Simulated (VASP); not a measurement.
Cost and result of VASP (PAW) for the band gap of BaTe (rock salt). Gaps are without spin-orbit coupling. Each level names its cell: its own relaxed one, PBE's, or the starting one. A gap is the smallest over the k-mesh and a band path; hybrids may have named points in place of the path, and GW has the mesh alone. The cost counts the self-consistent run with its band path or extra points (for GW, with the PBE run and the diagonalisation ahead of it), each on the mesh and cut-off of its row, so the ratios hold those differences too. With PBE it took about 2 core-minutes. Times come from single runs on busy shared machines, so they are rough: good to a factor of about 2.

Unless said otherwise, spin-orbit coupling is left out, though it shifts the bands of the heavy elements here.

| level | k-mesh | cut-off (eV) | band gap (eV) | cost over PBE |
|---|---|---|---|---|
| LDA (own cell) | 8×8×8 | 520 | ___ | within a factor of 2 |
| PBE (own cell) | 7×7×7 | 520 | 1.60 | reference |
| PBEsol (own cell) | 7×7×7 | 520 | 1.40 | within a factor of 2 |
| SCAN (own cell) | 7×7×7 | 520 | 1.92 | about 3 times |
| r2SCAN (own cell) | 7×7×7 | 520 | ___ | about 3 times |

**Question.** Fill in the missing entries.

**Answer.** 
- LDA (own cell), band gap (eV): 1.29
- r2SCAN (own cell), band gap (eV): 1.95

Left out are levels that failed, ran on another kind of processor or have no fit band path; at most nine are shown.

The compound is BaTe in the rock salt structure.
